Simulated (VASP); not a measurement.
# KI, harmonic vibrations of a molecule: which settings are enough?

KI, molecule in box, 2 atoms in the cell. PBE, harmonic vibrations; PAW potentials K_sv, I (PBE set). VASP 6.6.1.

Wanted: frequencies followed through the series within 10 cm⁻¹; zero-point energy within 0.003 eV.

The series start from Force threshold of the relaxation (eV/Å): -0.005; Electronic threshold EDIFF (eV): 1e-7; Cutoff ENCUT (eV): 300; Displacements per direction (NFREE): 2; Displacement POTIM (Å): 0.015; Method: IBRION 5; Precision mode and projectors: Accurate. Each series keeps the choices made before it, and each single choice may use up half of a tolerance. Times cover all steps of a run.

## Force threshold of the relaxation (eV/Å)

| Force threshold of the relaxation (eV/Å) | Frequencies followed through the series, largest deviation (cm⁻¹) | Zero-point energy (eV) | Time (s) |
|---|---|---|---|
| -0.05 | 2 | 0.0112 | 63 |
| -0.02 | 1 | 0.0112 | 68 |
| -0.01 | 0 | 0.0111 | 72 |
| -0.005 | 0 | 0.0111 | 77 |
| -0.002 (reference) | 0 | 0.0111 | 72 |

Chosen: -0.05, the loosest value from which every tighter one stays within half of the tolerance.

## Electronic threshold EDIFF (eV)

| Electronic threshold EDIFF (eV) | Frequencies followed through the series, largest deviation (cm⁻¹) | Zero-point energy (eV) | Time (s) |
|---|---|---|---|
| 0.0001 | 6 | 0.0109 | 29 |
| 1e-5 | 0 | 0.0112 | 44 |
| 1e-6 | 0 | 0.0112 | 52 |
| 1e-7 | 0 | 0.0112 | 63 |
| 1e-8 (reference) | 0 | 0.0112 | 71 |

Chosen: 1e-5.

## Cutoff ENCUT (eV)

| Cutoff ENCUT (eV) | Frequencies followed through the series, largest deviation (cm⁻¹) | Zero-point energy (eV) | Time (s) |
|---|---|---|---|
| 250 | 0 | 0.0112 | 32 |
| 300 | 0 | 0.0112 | 44 |
| 350 | 0 | 0.0112 | 50 |
| 400 (reference) | 0 | 0.0112 | 62 |

Chosen: 250.

## Displacements per direction (NFREE)

| Displacements per direction (NFREE) | Frequencies followed through the series, largest deviation (cm⁻¹) | Zero-point energy (eV) | Time (s) |
|---|---|---|---|
| 1 | 1 | 0.0113 | 21 |
| 2 | 1 | 0.0112 | 32 |
| 4 (reference) | 0 | 0.0112 | 55 |

Chosen: 1.

## Displacement POTIM (Å)

| Displacement POTIM (Å) | Frequencies followed through the series, largest deviation (cm⁻¹) | Zero-point energy (eV) | Time (s) |
|---|---|---|---|
| 0.015 | 0 | 0.0113 | 21 |
| 0.005 | 3 | 0.0111 | 17 |
| 0.03 | 1 | 0.0114 | 25 |
| 0.06 | 5 | 0.0116 | 27 |

Chosen: 0.015; no other choice that stays within half of the tolerance saves 30 % of the time.

## Method

| Method | Frequencies followed through the series, largest deviation (cm⁻¹) | Zero-point energy (eV) | Time (s) |
|---|---|---|---|
| IBRION 5 | 0 | 0.0113 | 21 |
| IBRION 6 | 0 | 0.0113 | 18 |
| IBRION 7 (perturbation theory) | 5 | 0.0110 | 62 |
| IBRION 8 (perturbation theory, symmetry) | 5 | 0.0110 | 38 |

Chosen: IBRION 5.

## Precision mode and projectors

| Precision mode and projectors | Frequencies followed through the series, largest deviation (cm⁻¹) | Zero-point energy (eV) | Time (s) |
|---|---|---|---|
| Accurate | 0 | 0.0113 | 21 |
| Normal | 1 | 0.0112 | 13 |
| Normal, LREAL Auto | 4 | 0.0110 | 12 |

Chosen: Normal, LREAL Auto, the fastest of those that stay within half of the tolerance.

## All choices together

| Input | Frequencies followed through the series, largest deviation (cm⁻¹) | Zero-point energy (eV) | Time (s) |
|---|---|---|---|
| EDIFF, PREC and one displacement a direction left to chance (naive) | 1 | 0.0112 | 30 |
| chosen settings | 2 | 0.0110 | 12 |
| reference settings throughout | 0 | 0.0111 | 211 |

The tolerance is met.

Values of the reference run: Frequencies followed through the series: 179.4 cm⁻¹.

## The input

INCAR.step1:
```
SYSTEM = KI
PREC = Normal
ENCUT = 250
EDIFF = 1E-8
ISMEAR = 0
SIGMA = 0.01
ISYM = 0
LREAL = Auto
LASPH = .TRUE.
NELM = 100
ALGO = Normal
LWAVE = .FALSE.
LCHARG = .FALSE.
IBRION = 2
NSW = 150
ISIF = 2
EDIFFG = -0.05
POTIM = 0.5
```

INCAR.step2:
```
SYSTEM = KI
PREC = Normal
ENCUT = 250
EDIFF = 1E-5
ISMEAR = 0
SIGMA = 0.01
ISYM = 0
LREAL = Auto
LASPH = .TRUE.
NELM = 100
ALGO = Normal
LWAVE = .FALSE.
LCHARG = .FALSE.
IBRION = 5
NFREE = 1
POTIM = 0.015
NSW = 1
```

KPOINTS:
```
k-points
0
Gamma
  1 1 1
```

POSCAR.step1:
```
KI
1.0
    9.0000000000      0.0000000000      0.0000000000
    0.0000000000      9.0000000000      0.0000000000
    0.0000000000      0.0000000000     13.0000000000
K I
1 1
Direct
    0.5014444400      0.5023333300      0.3853906200
    0.5014444400      0.5023333300      0.6198401500
```

Commands (each step's output is kept before the next begins):
```
cat potpaw_PBE.64/K_sv/POTCAR potpaw_PBE.64/I/POTCAR > POTCAR
cp INCAR.step1 INCAR
cp POSCAR.step1 POSCAR
mpirun -np 4 vasp_gam > vasp.out
cp CONTCAR POSCAR
cp INCAR.step2 INCAR
mpirun -np 4 vasp_gam > vasp.out
```

The naive input happens to agree within the tolerance here, in 30 s.

The chosen input took VASP 6.6.1 12 s on 4 cores (Intel Xeon 6975P-C (Granite Rapids)), a shared host.
